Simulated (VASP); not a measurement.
A convergence study with VASP on IrO2 (rutile): one setting is varied, all else stays as given below, so the limit is that of these other settings. Each run relaxes cell and ions from the cell shown.

```
IrO2
1.0
    4.50000     0.00000     0.00000
    0.00000     4.50000     0.00000
    0.00000     0.00000     3.15000
Ir O
2 4
Direct
  0.00000   0.00000   0.00000
  0.50000   0.50000   0.50000
  0.30800   0.30800   0.00000
  0.80800   0.19200   0.50000
  0.19200   0.80800   0.50000
  0.69200   0.69200   0.00000
```

These are PBE GGA, VASP's PBE PAW potentials (set 64) (plane waves; VASP) values and carry that method's errors. The tightest run used: 700 eV cut-off, 10×10×14 Γ-centred mesh, first-order Methfessel-Paxton smearing of 0.10 eV, potentials Ir O.

```
setting     relaxed volume (Å³/atom)  E (eV/atom)  irreducible k-points
----------  ------------------------  -----------  --------------------
1×1×2 mesh                    10.892      -6.9915                     2
2×2×3 mesh                    10.944      -7.0238                     6
3×3×4 mesh                    10.940      -7.0527                     9
```

**Question.** These are the cheaper rows. Estimate the results at 10×10×14 mesh, and how far the last row shown lies from them.

**Answer.** 
| quantity | tightest run | last row shown is off by |
|---|---|---|
| relaxed volume (Å³/atom) | 10.946 | -0.006 |
| E (eV/atom) | -7.0468 | -0.0059 |

The compound is IrO2 in the rutile structure.
